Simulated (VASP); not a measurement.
# ZnFe2As2 (I4/mmm) in VASP: relaxation of cell and atoms with PBEsol

Aim: the relaxation of cell and atoms of ZnFe2As2 with PBEsol.

Program: VASP 6.6.1. These are calculated values, not measurements. Logs are shortened: lines on timing, memory, paths and dates and some standing lists are left out, and cuts for length are marked.

### Step 1. The cell of the first run

Symmetry: I4/mmm, No. 139, tetragonal system. Conventional cell: a = 3.488 Å, b = 3.488 Å, c = 10.753 Å, α = 90.00°, β = 90.00°, γ = 90.00°. As (site symmetry 4mm) has 4 Fe at 2.12 Å and 4 Zn at 2.88 Å and 1 As at 2.96 Å within 3.0 Å. Within 3.9 Å of Zn (site symmetry 4/mmm) lie 10 As at 2.88 to 3.90 Å and 8 Fe at 3.20 Å and 4 Zn at 3.49 Å. Within 2.8 Å of Fe (site symmetry -4m2) lie 4 As at 2.12 Å and 4 Fe at 2.47 Å.

### Step 2. Relaxation of cell and atoms, PBEsol, collinear spin, ferromagnetic start

Contents of INCAR:

```
SYSTEM = ZnFe2As2
PREC = Accurate
ENCUT = 600
EDIFF = 1E-7
ISMEAR = -1
SIGMA = 0.05
LREAL = .FALSE.
LASPH = .TRUE.
NELM = 150
ALGO = Normal
ISIF = 3
LWAVE = .FALSE.
LCHARG = .FALSE.
ISPIN = 2
MAGMOM = 0 0 0 3 3
LORBIT = 11
LMAXMIX = 4
GGA = PS
IBRION = 2
NSW = 90
EDIFFG = -0.015
KPAR = 4
```

Contents of KPOINTS:

```
Automatic mesh
0
G
  11 11 11
  0 0 0
```

Contents of POSCAR:

```
ZnFe2As2
1.0
   -1.7440000000      1.7440000000      5.3765000000
    1.7440000000     -1.7440000000      5.3765000000
    1.7440000000      1.7440000000     -5.3765000000
As Zn Fe
2 1 2
Direct
    0.6377000000      0.6377000000      0.0000000000
    0.3623000000      0.3623000000      0.0000000000
    0.0000000000      0.0000000000      0.0000000000
    0.7500000000      0.2500000000      0.5000000000
    0.2500000000      0.7500000000      0.5000000000
```

Potentials or basis: VASP PAW PBE potentials, release 64 (As, Zn, Fe).

Command:

```console
$ cat potpaw_PBE.64/As/POTCAR potpaw_PBE.64/Zn/POTCAR potpaw_PBE.64/Fe/POTCAR > POTCAR
$ mpirun -np 4 vasp_std > vasp.out
```

OUTCAR:

```text
SYSTEM = ZnFe2As2
   PREC = Accurate
   ENCUT = 600
   EDIFF = 1E-7
   ISMEAR = -1
   LREAL = .FALSE.
   LASPH = .TRUE.
   NELM = 150
   ISIF = 3
   ISPIN = 2
   LORBIT = 11
   GGA = PS
   IBRION = 2
   NSW = 90
   EDIFFG = -0.015

 ion  position               nearest neighbor table
   1  0.638  0.638  0.000-   5 2.12   4 2.12   4 2.12   5 2.12   3 2.88   3 2.88   3 2.88   3 2.88

   2  0.362  0.362  0.000-   4 2.12   5 2.12   5 2.12   4 2.12   3 2.88   3 2.88   3 2.88   3 2.88

   3  0.000  0.000  0.000-   2 2.88   1 2.88   1 2.88   1 2.88   1 2.88   2 2.88   2 2.88   2 2.88

   4  0.750  0.250  0.500-   2 2.12   1 2.12   2 2.12   1 2.12   5 2.47   5 2.47   5 2.47   5 2.47

   5  0.250  0.750  0.500-   2 2.12   1 2.12   2 2.12   1 2.12   4 2.47   4 2.47   4 2.47   4 2.47

  LATTYP: Found a body centered tetragonal cell.
 ALAT       =     3.4880000000
 C/A-ratio  =     3.0828555046

  Lattice vectors:

 A1 = (  -1.7440000000,   1.7440000000,   5.3765000000)
 A2 = (   1.7440000000,  -1.7440000000,   5.3765000000)
 A3 = (   1.7440000000,   1.7440000000,  -5.3765000000)

Analysis of symmetry for initial positions (statically):
=====================================================================
 Subroutine PRICEL returns:
 Original cell was already a primitive cell.

 Routine SETGRP: Setting up the symmetry group for a
 body centered tetragonal supercell.

 Subroutine GETGRP returns: Found 16 space group operations
 (whereof 16 operations were pure point group operations)
 out of a pool of 16 trial point group operations.

The static configuration has the point symmetry D_4h.

Analysis of symmetry for dynamics (positions and initial velocities):
=====================================================================
 Subroutine PRICEL returns:
 Original cell was already a primitive cell.

 Routine SETGRP: Setting up the symmetry group for a
 body centered tetragonal supercell.

 Subroutine GETGRP returns: Found 16 space group operations
 (whereof 16 operations were pure point group operations)
 out of a pool of 16 trial point group operations.

The dynamic configuration has the point symmetry D_4h.

Analysis of structural, dynamic, and magnetic symmetry:
=====================================================================
 Subroutine PRICEL returns:
 Original cell was already a primitive cell.

 Routine SETGRP: Setting up the symmetry group for a
 body centered tetragonal supercell.

 Subroutine GETGRP returns: Found 16 space group operations
 (whereof 16 operations were pure point group operations)
 out of a pool of 16 trial point group operations.

The overall configuration has the point symmetry D_4h.

 Subroutine INISYM returns: Found 16 space group operations
 (whereof 16 operations are pure point group operations),
 and found     1 'primitive' translations

----------------------------------------------------------------------------------------

                                     Primitive cell

  volume of cell :      65.4113

  direct lattice vectors                    reciprocal lattice vectors
    -1.744000000  1.744000000  5.376500000     0.000000000  0.286697248  0.092997303
     1.744000000 -1.744000000  5.376500000     0.286697248  0.000000000  0.092997303
     1.744000000  1.744000000 -5.376500000     0.286697248  0.286697248  0.000000000

  length of vectors
     5.915219713  5.915219713  5.915219713     0.301403069  0.301403069  0.405451136

  position of ions in fractional coordinates (direct lattice)
     0.637700000  0.637700000  0.000000000
     0.362300000  0.362300000  0.000000000
     0.000000000  0.000000000  0.000000000
     0.750000000  0.250000000  0.500000000
     0.250000000  0.750000000  0.500000000

  ion indices of the primitive-cell ions
   primitive index   ion index
                 1           1
                 2           2
                 3           3
                 4           4
                 5           5

----------------------------------------------------------------------------------------
[... 30 lines left out ...]
  0.272727  0.000000  0.000000      8.000000
  0.363636  0.000000 -0.000000      8.000000
  0.454545  0.000000  0.000000      8.000000
[... 16 lines left out ...]
 -0.272727  0.181818 -0.000000     16.000000
 -0.181818  0.181818  0.000000      4.000000
 [... further k-points ...]
   k-points           NKPTS =    126   k-points in BZ     NKDIM =    126   number of bands    NBANDS=     26
   number of dos      NEDOS =    301   number of ions     NIONS =      5
   total plane-waves  NPLWV = 110592
   dimension x,y,z NGX =    48 NGY =   48 NGZ =   48
   dimension x,y,z NGXF=    96 NGYF=   96 NGZF=   96
   ions per type =               2   1   2
   NGX,Y,Z   is equivalent  to a cutoff of  13.49, 13.49, 13.49 a.u.
   NGXF,Y,Z  is equivalent  to a cutoff of  26.98, 26.98, 26.98 a.u.
 SYSTEM =  ZnFe2As2
   PREC   = accura    normal or accurate (medium, high low for compatibility)
   ISTART =      0    job   : 0-new  1-cont  2-samecut
   ICHARG =      2    charge: 1-file 2-atom 10-const
   ISPIN  =      2    spin polarized calculation?
   LNONCOLLINEAR =      F non collinear calculations
   LSORBIT =      F    spin-orbit coupling
   LASPH  =      T    aspherical Exc in radial PAW
   ENCUT  =  600.0 eV  44.10 Ry    6.64 a.u.  11.81 11.81 11.81*2*pi/ulx,y,z
   NELM   =    150;   NELMIN=  2; NELMDL= -5     # of ELM steps
   EDIFF  = 0.1E-06   stopping-criterion for ELM
   LREAL  =      F    real-space projection
   EDIFFG = -.1E-01   stopping-criterion for IOM
   NSW    =     90    number of steps for IOM
   IBRION =      2    ionic relax: 0-MD 1-quasi-New 2-CG
   NFREE  =      1    steps in history (QN), initial steepest desc. (CG)
   ISIF   =      3    stress and relaxation
   ISYM   =      2    0-nonsym 1-usesym 2-fastsym
   POTIM  = 0.5000    time-step for ionic-motion
   TEBEG  =    0.0;   TEEND  =   0.0 temperature during run
   PSTRESS=    0.0 pullay stress
   NELECT =      38.0000    total number of electrons
   NUPDOWN=      -1.0000    fix difference up-down
   EMIN   =  10.00;   EMAX   =-10.00  energy-range for DOS
   EFERMI =   0.00;   METHOD = LEGACY
   ISMEAR =    -1;   SIGMA  =   0.05  broadening in eV -4-tet -1-fermi 0-gaus
   EFERMI_NEDOS =   21; number of points for ismear=-14 and -15
   IALGO  =     38    algorithm
   IMIX   =      4    mixing-type and parameters
     AMIX     =   0.40;   BMIX     =  1.00
     AMIX_MAG =   1.60;   BMIX_MAG =  1.00
  volume/ion in A,a.u.               =      13.08        88.28
  Fermi-wavevector in a.u.,A,eV,Ry     =   1.366004  2.581372 25.388005  1.865966
  Thomas-Fermi vector in A             =   2.492182
   LORBIT       =     11    0 simple, 1 ext, 2 COOP (PROOUT), +10 PAW based schemes
   GGA     = PS    functional components
   LHFCALC =     F    Hartree Fock is set to
   AEXX    =    0.0000 exact exchange contribution
   IVDW    =     0    specifies the selected vdW correction
   LEPSILON=     F    determine dielectric tensor
   LRPA    =     F    only Hartree local field effects (RPA)
 conjugate gradient relaxation of ions
 spin polarized calculation
  energy-cutoff  :      600.00
  volume of cell :       65.41
 maximum number of plane-waves:      2202
   NGX = 23   NGY = 23   NGZ = 23

--------------------------------------- Ionic step        1  -------------------------------------------

 number of electron      38.0000002 magnetization       0.0013028

 Free energy of the ion-electron system (eV)
  ---------------------------------------------------
  ext. energy  EPLUGINS =         0.00000000
  ---------------------------------------------------
  free energy    TOTEN  =       -27.11928656 eV

  energy without entropy =      -27.08164400  energy(sigma->0) =      -27.10046528

------------------------ aborting loop because EDIFF is reached ----------------------------------------

  FORCE on cell =-STRESS in cart. coord.  units (eV):
  Direction    XX          YY          ZZ          XY          YZ          ZX
  --------------------------------------------------------------------------------------
  -------------------------------------------------------------------------------------
  Total       18.0729368     18.0729368     11.0381133      0.0000000     -0.0000000      0.0000000
  in kB      442.6767459    442.6767459    270.3664684      0.0000000     -0.0000000      0.0000000
  external PRESSURE =     385.2399867 kB  Pullay stress =       0.0000000 kB
[... 28 lines left out ...]
 number of electron      38.0000012 magnetization       0.0005401

 number of electron      38.0000012 magnetization      -0.0003796

 E-fermi :   2.9896     XC(G=0): -10.3522

 val. band max:        2.9886971827   @ k =  -0.4545  -0.4545   0.0909
 cond. band min:       2.9896445347   @ k =  -0.3636   0.2727   0.0000
 fundamental gap:      0.0009473519
 Fermi energy:         2.9896102262

 spin component 1

 k-point     1 :       0.0000    0.0000    0.0000
  band No.  band energies     occupation
      1      -9.0200      1.00000
      2      -6.9417      1.00000
      3      -3.7658      1.00000
      4      -3.7442      1.00000
      5      -3.6941      1.00000
      6      -3.6699      1.00000
[... 1460 lines left out ...]
  FREE ENERGIE OF THE ION-ELECTRON SYSTEM (eV)
  ---------------------------------------------------
  free  energy   TOTEN  =       -28.7243288578 eV

  energy  without entropy=      -28.6714420209  energy(sigma->0) =      -28.69788544

[... ionic steps 4 to 16 ...]

--------------------------------------- Ionic step       17  -------------------------------------------

 number of electron      38.0000002 magnetization      -0.0000004

 number of electron      38.0000002 magnetization       0.0000006
[... 79 lines left out ...]
 number of electron      37.9999999 magnetization       0.0000017

 number of electron      37.9999999 magnetization      -0.0000041

 Free energy of the ion-electron system (eV)
  ---------------------------------------------------
  ext. energy  EPLUGINS =         0.00000000
  ---------------------------------------------------
  free energy    TOTEN  =       -29.50295159 eV

  energy without entropy =      -29.47991995  energy(sigma->0) =      -29.49143577

 E-fermi :   5.8556     XC(G=0): -11.8473

 val. band max:        5.8343471086   @ k =  -0.3636   0.4545   0.2727
 cond. band min:       5.8588728787   @ k =  -0.4545  -0.4545   0.1818
 fundamental gap:      0.0245257701
 Fermi energy:         5.8556040884

 spin component 1

 k-point     1 :       0.0000    0.0000    0.0000
  band No.  band energies     occupation
      1      -8.3828      1.00000
      2      -4.4405      1.00000
      3      -1.7248      1.00000
      4      -1.3650      1.00000
      5      -1.3012      1.00000
      6      -1.3012      1.00000
[... 1419 lines left out ...]
  FREE ENERGIE OF THE ION-ELECTRON SYSTEM (eV)
  ---------------------------------------------------
  free  energy   TOTEN  =       -29.5029515863 eV

  energy  without entropy=      -29.4799199484  energy(sigma->0) =      -29.49143577

 reached required accuracy - stopping structural energy minimisation

 total charge

# of ion       s       p       d       tot
------------------------------------------
    1        1.222   1.568   0.135   2.924
    2        1.222   1.568   0.135   2.924
    3        0.544   0.272   9.762  10.577
    4        0.417   0.526   6.585   7.528
    5        0.417   0.526   6.585   7.528
--------------------------------------------------
tot          3.822   4.460  23.200  31.483

 magnetization (x)

# of ion       s       p       d       tot
------------------------------------------
    1       -0.000  -0.000   0.000  -0.000
    2       -0.000  -0.000   0.000  -0.000
    3       -0.000  -0.000   0.000  -0.000
    4        0.000   0.000   0.000   0.000
    5        0.000   0.000   0.000   0.000
--------------------------------------------------
tot         -0.000  -0.000   0.000   0.000
```

Wall time 1.6 h (4 MPI ranks of Intel Xeon Platinum 8488C (Sapphire Rapids), shared host); peak memory 0.76 GiB.

Results:

```yaml
Free_energy: -29.5030 eV
Relaxed_volume: 14.50 Å³/atom
Relaxed_cell: a = 5.390 Å, b = 5.390 Å, c = 5.390 Å, α = 136.78°, β = 136.78°, γ = 62.78°
Space_group_after_relaxing_to_0.1_Å: I4/mmm (No. 139)
Energy_gained_by_relaxing: 476.7 meV/atom
Ionic_steps: 19
Pressure_after_relaxing: 0.1 GPa
Largest_force_after_relaxing: 0.008 eV/Å
Band_gap_on_the_k_mesh: zero (filled and empty bands overlap)
Net_moment: 0.00 μB per cell
Valence_electrons_inside_the_program's_atomic_spheres: As 2.92; Zn 10.58; Fe 7.53
```

Forces on the atoms (eV/Å):
```
As   0.000  0.000  0.008
As   0.000  0.000 -0.008
Zn   0.000  0.000  0.000
Fe   0.000  0.000  0.000
Fe   0.000  0.000  0.000
```

The path:
| step | energy change (eV) | largest force (eV/Å) | pressure (GPa) | volume (Å³) |
| --- | --- | --- | --- | --- |
| 1 | 0.0000 | 4.8337 | 38.52 | 65.41 |
| 2 | 0.8762 | 2.8293 | -20.57 | 99.82 |
| 3 | -1.6050 | 0.1412 | -3.12 | 77.80 |
| 4 | -1.6148 | 0.0580 | -1.60 | 77.00 |
| 5 | -1.6159 | 0.1492 | -0.88 | 76.64 |
| 6 | -1.6762 | 0.1196 | -0.92 | 75.98 |
| 7 | -1.9460 | 0.0932 | -0.55 | 73.83 |
| 8 | -2.1109 | 2.8640 | 7.20 | 68.81 |
| 9 | -2.1817 | 0.6016 | 1.22 | 71.78 |
| 10 | -2.2405 | 1.3952 | 3.53 | 70.34 |
| 11 | -2.2560 | 1.5011 | 3.56 | 70.32 |
| 12 | -2.2655 | 1.7635 | 3.72 | 70.26 |
| 13 | -2.3039 | 1.4213 | 3.03 | 70.63 |
| 14 | -2.3713 | 0.5109 | 1.19 | 71.75 |
| 15 | -2.3804 | 0.1165 | 0.40 | 72.31 |
| 16 | -2.3805 | 0.0718 | 0.31 | 72.37 |
| 17 | -2.3816 | 0.0594 | 0.28 | 72.40 |
| 18 | -2.3834 | 0.0244 | 0.16 | 72.47 |
| 19 | -2.3837 | 0.0084 | 0.12 | 72.51 |

Final structure:
```yaml
crystal:
  lattice:
    - [-1.98496, 1.98496, 4.60087]
    - [1.98496, -1.98496, 4.60087]
    - [1.98496, 1.98496, -4.60087]
  atoms:
    - { symbol: As, position: [0.63024, 0.63024, 0.00000] }
    - { symbol: As, position: [0.36976, 0.36976, 0.00000] }
    - { symbol: Zn, position: [0.00000, 0.00000, 0.00000] }
    - { symbol: Fe, position: [0.75000, 0.25000, 0.50000] }
    - { symbol: Fe, position: [0.25000, 0.75000, 0.50000] }
```

Caveat: the moments typed at the start vanished in this run; the PAW data sets were made with another functional, which shifts forces and pressure a little.

The gap in the log of VASP goes by the Fermi energy; the results here count the filled bands.